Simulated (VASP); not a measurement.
A 62-atom supercell of GaP (zinc blende) holds Ga vacancy with a neighbouring P vacancy in charge state -2. It is relaxed twice with PBE, with the total moment held at 0 (no spin polarisation) and at 2 μB. The energies are single-point results at these two geometries, from HSE06 screened hybrid, VASP's PBE PAW potentials (set 64) (plane waves; VASP), not measurements. Run with PREC = Normal, LREAL = Auto, ISYM = 0, NELECT = 250.0, EDIFF = 1E-5, 400 eV cut-off, 1×1×1 Γ-centred mesh, Gaussian smearing of 0.050 eV, potentials Ga P.

The cell is charged, with a uniform compensating background. The supercell is sampled at Γ alone, which is coarse: total energies, pressure and levels can be off, energies of defects by several tenths of an eV.

Problem. Which spin state lies lower, and by how much?

Solution. The state with 0 μB lies lower, by 1.34 eV.

The cell is a supercell with a defect, built from GaP (zinc blende). The cell's shape and the atoms' positions come from PBE relaxations, not from HSE06.
